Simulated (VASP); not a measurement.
# YSb (F-43m) in VASP: further runs

Aim: see how the results for YSb move with the level of theory and the settings. Levels: PBE, PBEsol. Tasks: single point, relaxation of cell and atoms.

All numbers are computed with VASP 6.6.1; they aren't measurements. Logs are shortened: lines on timing, memory, paths and dates and some standing lists are left out, and cuts for length are marked.

### Step 1. The cell of the first run

Symmetry: F-43m, No. 216, cubic system. The conventional cell has a = 6.937 Å, b = 6.937 Å, c = 6.937 Å, α = 90.00°, β = 90.00°, γ = 90.00°. Y (site symmetry -43m) has 4 Sb at 3.00 Å within 4.0 Å. Within 4.0 Å of Sb (site symmetry -43m) lie 4 Y at 3.00 Å.

### Step 2. Single point, PBE

File INCAR:

```
SYSTEM = YSb
PREC = Accurate
ENCUT = 500
EDIFF = 1E-6
ISMEAR = 0
SIGMA = 0.01
LREAL = .False.
LASPH = .True.
NELM = 120
ALGO = Normal
ISIF = 2
LWAVE = .False.
LCHARG = .True.
GGA = PE
LELF = .True.
LVHAR = .True.
NBANDS = 15
GGA_COMPAT = .False.
```

File KPOINTS:

```
Automatic mesh
0
Gamma
  4 4 4
  0 0 0
```

File POSCAR:

```
YSb
1.0
    0.0000000000      3.4682596666      3.4682596666
    3.4682596666      0.0000000000      3.4682596666
    3.4682596666      3.4682596666      0.0000000000
Y Sb
1 1
Direct
    0.0000000000      0.0000000000      0.0000000000
    0.2500000000      0.2500000000      0.2500000000
```

Potentials or basis: VASP PAW PBE potentials, release 64 (Y_sv, Sb).

Run with:

```sh
$ cat potpaw_PBE.64/Y_sv/POTCAR potpaw_PBE.64/Sb/POTCAR > POTCAR
$ mpirun -np 1 vasp_std > vasp.out
```

OUTCAR:

```text
SYSTEM = YSb
   PREC = Accurate
   ENCUT = 500
   EDIFF = 1E-6
   ISMEAR = 0
   LREAL = .False.
   LASPH = .True.
   NELM = 120
   ISIF = 2
   GGA = PE

 ion  position               nearest neighbor table
   1  0.000  0.000  0.000-   2 3.00   2 3.00   2 3.00   2 3.00
   2  0.250  0.250  0.250-   1 3.00   1 3.00   1 3.00   1 3.00

  LATTYP: Found a face centered cubic cell.
 ALAT       =     6.9365193332

  Lattice vectors:

 A1 = (   0.0000000000,   3.4682596666,   3.4682596666)
 A2 = (   3.4682596666,   0.0000000000,   3.4682596666)
 A3 = (   3.4682596666,   3.4682596666,   0.0000000000)

Analysis of symmetry for initial positions (statically):
=====================================================================
 Subroutine PRICEL returns:
 Original cell was already a primitive cell.

 Routine SETGRP: Setting up the symmetry group for a
 face centered cubic supercell.

 Subroutine GETGRP returns: Found 24 space group operations
 (whereof 24 operations were pure point group operations)
 out of a pool of 48 trial point group operations.

The static configuration has the point symmetry T_d .

Analysis of symmetry for dynamics (positions and initial velocities):
=====================================================================
 Subroutine PRICEL returns:
 Original cell was already a primitive cell.

 Routine SETGRP: Setting up the symmetry group for a
 face centered cubic supercell.

 Subroutine GETGRP returns: Found 24 space group operations
 (whereof 24 operations were pure point group operations)
 out of a pool of 48 trial point group operations.

The dynamic configuration has the point symmetry T_d .

 Subroutine INISYM returns: Found 24 space group operations
 (whereof 24 operations are pure point group operations),
 and found     1 'primitive' translations

----------------------------------------------------------------------------------------

                                     Primitive cell

  volume of cell :      83.4382

  direct lattice vectors                    reciprocal lattice vectors
     0.000000000  3.468259667  3.468259667    -0.144164523  0.144164523  0.144164523
     3.468259667  0.000000000  3.468259667     0.144164523 -0.144164523  0.144164523
     3.468259667  3.468259667  0.000000000     0.144164523  0.144164523 -0.144164523

  length of vectors
     4.904859858  4.904859858  4.904859858     0.249700278  0.249700278  0.249700278

  position of ions in fractional coordinates (direct lattice)
     0.000000000  0.000000000  0.000000000
     0.250000000  0.250000000  0.250000000

  ion indices of the primitive-cell ions
   primitive index   ion index
                 1           1
                 2           2

----------------------------------------------------------------------------------------

 KPOINTS: Automatic mesh

Automatic generation of k-mesh.
 Grid dimensions read from file:
 generate k-points for:    4    4    4

 Generating k-lattice:

  Cartesian coordinates                     Fractional coordinates (reciprocal lattice)
    -0.036041131  0.036041131  0.036041131     0.250000000  0.000000000  0.000000000
     0.036041131 -0.036041131  0.036041131     0.000000000  0.250000000  0.000000000
     0.036041131  0.036041131 -0.036041131     0.000000000  0.000000000  0.250000000

  Length of vectors
     0.062425070  0.062425070  0.062425070

  Shift w.r.t. Gamma in fractional coordinates (k-lattice)
     0.000000000  0.000000000  0.000000000

 Subroutine IBZKPT returns following result:
 ===========================================

 Found      8 irreducible k-points:

 Following reciprocal coordinates:
            Coordinates               Weight
  0.000000  0.000000  0.000000      1.000000
  0.250000  0.000000  0.000000      8.000000
  0.500000  0.000000  0.000000      4.000000
  0.250000  0.250000  0.000000      6.000000
  0.500000  0.250000  0.000000     24.000000
 -0.250000  0.250000  0.000000     12.000000
  0.500000  0.500000  0.000000      3.000000
 -0.250000  0.500000  0.250000      6.000000
   k-points           NKPTS =      8   k-points in BZ     NKDIM =      8   number of bands    NBANDS=     15
   number of dos      NEDOS =    301   number of ions     NIONS =      2
   total plane-waves  NPLWV =  46656
   dimension x,y,z NGX =    36 NGY =   36 NGZ =   36
   dimension x,y,z NGXF=    72 NGYF=   72 NGZF=   72
   ions per type =               1   1
   NGX,Y,Z   is equivalent  to a cutoff of  12.20, 12.20, 12.20 a.u.
   NGXF,Y,Z  is equivalent  to a cutoff of  24.40, 24.40, 24.40 a.u.
 SYSTEM =  YSb
   PREC   = accura    normal or accurate (medium, high low for compatibility)
   ISTART =      0    job   : 0-new  1-cont  2-samecut
   ICHARG =      2    charge: 1-file 2-atom 10-const
   ISPIN  =      1    spin polarized calculation?
   LNONCOLLINEAR =      F non collinear calculations
   LSORBIT =      F    spin-orbit coupling
   LASPH  =      T    aspherical Exc in radial PAW
   ENCUT  =  500.0 eV  36.75 Ry    6.06 a.u.   8.94  8.94  8.94*2*pi/ulx,y,z
   NELM   =    120;   NELMIN=  2; NELMDL= -5     # of ELM steps
   EDIFF  = 0.1E-05   stopping-criterion for ELM
   LREAL  =      F    real-space projection
   EDIFFG = 0.1E-04   stopping-criterion for IOM
   NSW    =      0    number of steps for IOM
   IBRION =     -1    ionic relax: 0-MD 1-quasi-New 2-CG
   NFREE  =      0    steps in history (QN), initial steepest desc. (CG)
   ISIF   =      2    stress and relaxation
   ISYM   =      2    0-nonsym 1-usesym 2-fastsym
   POTIM  = 0.5000    time-step for ionic-motion
   TEBEG  =    0.0;   TEEND  =   0.0 temperature during run
   PSTRESS=    0.0 pullay stress
   NELECT =      16.0000    total number of electrons
   NUPDOWN=      -1.0000    fix difference up-down
   EMIN   =  10.00;   EMAX   =-10.00  energy-range for DOS
   EFERMI =   0.00;   METHOD = LEGACY
   ISMEAR =     0;   SIGMA  =   0.01  broadening in eV -4-tet -1-fermi 0-gaus
   EFERMI_NEDOS =   21; number of points for ismear=-14 and -15
   IALGO  =     38    algorithm
   IMIX   =      4    mixing-type and parameters
     AMIX     =   0.40;   BMIX     =  1.00
     AMIX_MAG =   1.60;   BMIX_MAG =  1.00
  volume/ion in A,a.u.               =      41.72       281.53
  Fermi-wavevector in a.u.,A,eV,Ry     =   0.944046  1.783989 12.125827  0.891223
  Thomas-Fermi vector in A             =   2.071813
   LORBIT       =      0    0 simple, 1 ext, 2 COOP (PROOUT), +10 PAW based schemes
   GGA     = PE    functional components
   LHFCALC =     F    Hartree Fock is set to
   AEXX    =    0.0000 exact exchange contribution
   IVDW    =     0    specifies the selected vdW correction
   LEPSILON=     F    determine dielectric tensor
   LRPA    =     F    only Hartree local field effects (RPA)
 non-spin polarized calculation
 Gauss-broadening in eV      SIGMA  =   0.01
  energy-cutoff  :      500.00
  volume of cell :       83.44
 maximum number of plane-waves:      2148
   NGX = 17   NGY = 17   NGZ = 17

 number of electron      15.9999999 magnetization

 Free energy of the ion-electron system (eV)
  ---------------------------------------------------
  ext. energy  EPLUGINS =         0.00000000
  ---------------------------------------------------
  free energy    TOTEN  =       -11.82791501 eV

  energy without entropy =      -11.82791501  energy(sigma->0) =      -11.82791501

 E-fermi :   1.7690     XC(G=0):  -7.9972

 val. band max:        1.6859403254   @ k =   0.5000   0.5000   0.0000
 cond. band min:       3.1320743399   @ k =   0.5000   0.5000   0.0000
 fundamental gap:      1.4461340145
 Fermi energy:         1.7690226811

 k-point     1 :       0.0000    0.0000    0.0000
  band No.  band energies     occupation
      1     -40.7080      2.00000
      2     -20.6679      2.00000
      3     -20.6679      2.00000
      4     -20.6679      2.00000
      5      -6.2192      2.00000
      6       1.1609      2.00000
      7       1.1609      2.00000
      8       1.1609      2.00000
      9       4.4339      0.00000
     10       4.4339      0.00000
     11       4.5059      0.00000
     12       7.8397      0.00000
     13       7.8397      0.00000
     14       7.8397      0.00000
     15       8.8393      0.00000

 k-point     2 :       0.2500    0.0000    0.0000
  band No.  band energies     occupation
      1     -40.7075      2.00000
      2     -20.6842      2.00000
      3     -20.6703      2.00000
      4     -20.6703      2.00000
      5      -5.9587      2.00000
      6       0.4399      2.00000
      7       1.2914      2.00000
      8       1.2914      2.00000
      9       4.3334      0.00000
     10       4.3334      0.00000
     11       5.6518      0.00000
     12       6.1115      0.00000
     13       7.2108      0.00000
     14       7.2108      0.00000
     15       8.3582      0.00000

 k-point     3 :       0.5000    0.0000    0.0000
  band No.  band energies     occupation
      1     -40.7069      2.00000
      2     -20.7003      2.00000
      3     -20.6727      2.00000
      4     -20.6727      2.00000
      5      -5.6738      2.00000
      6      -0.0008      2.00000
      7       1.3871      2.00000
      8       1.3871      2.00000
      9       4.4676      0.00000
     10       4.6708      0.00000
     11       4.6708      0.00000
     12       6.0385      0.00000
     13       6.0385      0.00000
     14       6.3379      0.00000
     15       9.9655      0.00000
[... 55 lines left out ...]
 k-point     7 :       0.5000    0.5000    0.0000
  band No.  band energies     occupation
      1     -40.7065      2.00000
      2     -20.7011      2.00000
      3     -20.6791      2.00000
      4     -20.6791      2.00000
      5      -5.4875      2.00000
      6      -0.1606      2.00000
      7       1.6859      2.00000
      8       1.6859      2.00000
      9       3.1321      0.00000
     10       4.3256      0.00000
     11       5.0281      0.00000
     12       5.1935      0.00000
     13       5.1935      0.00000
     14       8.5783      0.00000
     15       9.2301      0.00000

 k-point     8 :      -0.2500    0.5000    0.2500
  band No.  band energies     occupation
      1     -40.7065      2.00000
      2     -20.6967      2.00000
      3     -20.6835      2.00000
      4     -20.6792      2.00000
      5      -5.4887      2.00000
      6       0.5381      2.00000
      7       0.6064      2.00000
      8       1.6077      2.00000
      9       3.2133      0.00000
     10       4.3544      0.00000
     11       4.8579      0.00000
     12       5.4006      0.00000
     13       6.1710      0.00000
     14       9.3197      0.00000
     15       9.3222      0.00000

------------------------ aborting loop because EDIFF is reached ----------------------------------------

  FORCE on cell =-STRESS in cart. coord.  units (eV):
  Direction    XX          YY          ZZ          XY          YZ          ZX
  --------------------------------------------------------------------------------------
  -------------------------------------------------------------------------------------
  Total        0.1362327      0.1362327      0.1362327      0.0000000     -0.0000000      0.0000000
  in kB        2.6159357      2.6159357      2.6159357      0.0000000     -0.0000000      0.0000000
  external PRESSURE =       2.6159357 kB  Pullay stress =       0.0000000 kB

 VOLUME and BASIS-vectors are now :
 -----------------------------------------------------------------------------
  energy-cutoff  :      500.00
  volume of cell :       83.44
      direct lattice vectors                 reciprocal lattice vectors
     0.000000000  3.468259667  3.468259667    -0.144164523  0.144164523  0.144164523
     3.468259667  0.000000000  3.468259667     0.144164523 -0.144164523  0.144164523
     3.468259667  3.468259667  0.000000000     0.144164523  0.144164523 -0.144164523

 POSITION                                       TOTAL-FORCE (eV/Angst)
 -----------------------------------------------------------------------------------
      0.00000      0.00000      0.00000        -0.000000     -0.000000     -0.000000
      1.73413      1.73413      1.73413         0.000000      0.000000      0.000000
 -----------------------------------------------------------------------------------
    total drift:                                0.000000      0.000000      0.000000

  FREE ENERGIE OF THE ION-ELECTRON SYSTEM (eV)
  ---------------------------------------------------
  free  energy   TOTEN  =       -11.8279150064 eV

  energy  without entropy=      -11.8279150064  energy(sigma->0) =      -11.82791501
```

It took 21 s on 1 thread of Intel Xeon 8481C, shared host; peak memory 0.21 GiB.

What came out:

| Item | Value |
| --- | --- |
| Free energy | -11.8279 eV |
| Pressure | 0.3 GPa |
| Band gap on the k mesh | 1.45 eV |

Caveat: the structure was generated, so it needn't be the stable form of YSb; spin-orbit coupling is left out, which moves the levels of the heavy elements.

### Step 3. Relaxation of cell and atoms, PBEsol

This run uses another cell than the first one, of 42.02 Å³/atom.

File INCAR:

```
ALGO = Normal
EDIFF = 1E-7
EDIFFG = -0.005
ENCUT = 500
GGA = PS
GGA_COMPAT = F
IBRION = 2
ISIF = 3
ISMEAR = -1
LASPH = T
LCHARG = F
LREAL = F
LWAVE = F
NELM = 120
NELMIN = 4
NSW = 80
PREC = Accurate
SIGMA = 0.02
```

File KPOINTS:

```
k-points
0
Gamma
  6 6 6
```

File POSCAR:

```
YSb
1.0
    0.0000000000      3.4765685996      3.4765685996
    3.4765685996      0.0000000000      3.4765685996
    3.4765685996      3.4765685996      0.0000000000
Y Sb
1 1
Direct
    0.0000000000      0.0000000000      0.0000000000
    0.2500000000      0.2500000000      0.2500000000
```

Potentials or basis: VASP PAW PBE potentials, release 64 (Y_sv, Sb).

Run with:

```sh
$ cat potpaw_PBE.64/Y_sv/POTCAR potpaw_PBE.64/Sb/POTCAR > POTCAR
$ mpirun -np 1 vasp_std > vasp.out
```

Wall time 39 s (1 thread of Intel Xeon 8481C, shared host); peak memory 0.23 GiB.

Results (log left out):

```
Free energy                           : -12.4871 eV
Relaxed volume                        : 40.42 Å³/atom
Relaxed cell                          : a = 4.853 Å, b = 4.853 Å, c = 4.853 Å, α = 60.00°, β = 60.00°, γ = 60.00°
Space group after relaxing (to 0.1 Å) : F-43m (No. 216)
Energy gained by relaxing             : 7.4 meV/atom
Ionic steps                           : 3
Pressure after relaxing               : 0.0 GPa
Band gap on the k mesh                : 1.35 eV
```

The path:
```
step  energy change (eV)  largest force (eV/Å)  pressure (GPa)  volume (Å³)
   1              0.0000                0.0000           -1.44        84.04
   2             -0.0122                0.0000            0.67        79.53
   3             -0.0149                0.0000            0.00        80.83
```

Final structure:
```xyz
2
Lattice="0.0000 3.4318 3.4318 3.4318 0.0000 3.4318 3.4318 3.4318 0.0000" Properties=species:S:1:pos:R:3 pbc="T T T"
Y     0.0000    0.0000    0.0000
Sb    1.7159    1.7159    1.7159
```

Levels at points of the mesh, in eV from the valence-band top:
| k point | band 4 | band 5 | band 6 | band 7 | band 8 | band 9 | band 10 | band 11 | band 12 |
| --- | --- | --- | --- | --- | --- | --- | --- | --- | --- |
| (0.00, 0.00, 0.00) | -22.21 | -8.02 | -0.57 | -0.57 | -0.57 | 2.75 | 2.75 | 2.80 | 6.27 |
| (0.50, 0.00, 0.00) | -22.22 | -7.43 | -1.78 | -0.33 | -0.33 | 2.79 | 3.00 | 3.00 | 4.42 |
| (0.50, 0.50, 0.00) | -22.23 | -7.23 | -1.95 | 0.00 | 0.00 | 1.35 | 2.65 | 3.37 | 3.55 |

Caveat: the structure was generated, so it needn't be the stable form of YSb; the PAW data sets were made with another functional, which shifts forces and pressure a little; spin-orbit coupling is left out, which moves the levels of the heavy elements. A k mesh can miss the band edges.
